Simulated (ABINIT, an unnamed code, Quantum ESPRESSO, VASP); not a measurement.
## Code comparison for LaC2 (I4/mmm, 3 atoms in the cell)

Self-consistent single point.

```yaml
crystal:
  lattice:
    - [-1.97717, 1.97717, 3.28824]
    - [1.97717, -1.97717, 3.28824]
    - [1.97717, 1.97717, -3.28824]
  atoms:
    - { symbol: La, position: [0.00000, 0.00000, 0.00000] }
    - { symbol: C, position: [0.40186, 0.40186, 0.00000] }
    - { symbol: C, position: [0.59814, 0.59814, 0.00000] }
```

All programs got the same cell, k-point mesh and kind of occupations (in the unnamed code's words: kpoints.mp_grid.grid = 14 14 14; scf.occupations.method = fermi_dirac; scf.occupations.width = 0.0073 Ry); potentials, basis and cutoffs are each program's usual ones.

```json
[
 {"code": "unnamed code", "model": "PBEsol, PAW files made with PBE", "pressure (GPa)": "-3.25", "largest force (eV/Å)": "0.255", "cutoff": "default"},
 {"code": "ABINIT", "model": "PBEsol, PAW (JTH v2.0 PBE PAW, files made for PBE)", "pressure (GPa)": "-2.75", "largest force (eV/Å)": "0.346", "cutoff": "26 Ha"},
 {"code": "Quantum ESPRESSO", "model": "PBEsol, GBRV 1.5 ultrasoft (PBESOL) pseudopotentials", "pressure (GPa)": "-2.92", "largest force (eV/Å)": "0.468", "cutoff": "40 Ry"},
 {"code": "VASP", "model": "PBEsol, VASP's PBE PAW potentials (set 64)", "pressure (GPa)": "-3.83", "largest force (eV/Å)": "0.412", "cutoff": "400 eV"}
]
```

The spread over the programs that give each value: pressure within 1.08 GPa; largest force within 0.213 eV/Å.

The starting cell comes from a database of computed structures (which also holds hypothetical and non-ambient phases and stackings), without a prior relaxation at this level. Its lattice was rescaled by a random factor within 2.5 % of one. On the unnamed code's run: In the base run, with a pressure of about -3 GPa the cell is away from its equilibrium volume at this level.

**Question.** Why do the programs differ, and what cannot be compared?

**Answer.** Differences of this kind can come from the potentials, where these differ, and from what each basis and cutoff leave unconverged. The zero of total energies and Fermi levels follows the potentials and each program's conventions, so they are not compared here. The unnamed code's pressure is given at a fixed set of plane waves, as the other plane-wave codes print theirs; with its correction for the finite basis it is -3.12 GPa. The unnamed code's smearing width was typed in Ry to four decimals, so it matches the others to a few per cent. In the force vectors, the unnamed code (by 0.124) and Quantum ESPRESSO (by 0.089) lie more than 0.08 eV/Å from the median of the plane-wave programs.

VASP's run is marked for a possible Pulay error in its stress at this cutoff; no cutoff test was made.

Left out of this page: FLEUR and SIESTA (not drawn, or without a comparable value).

The unnamed code is an electronic-structure program.

Keys are those of the unnamed code.
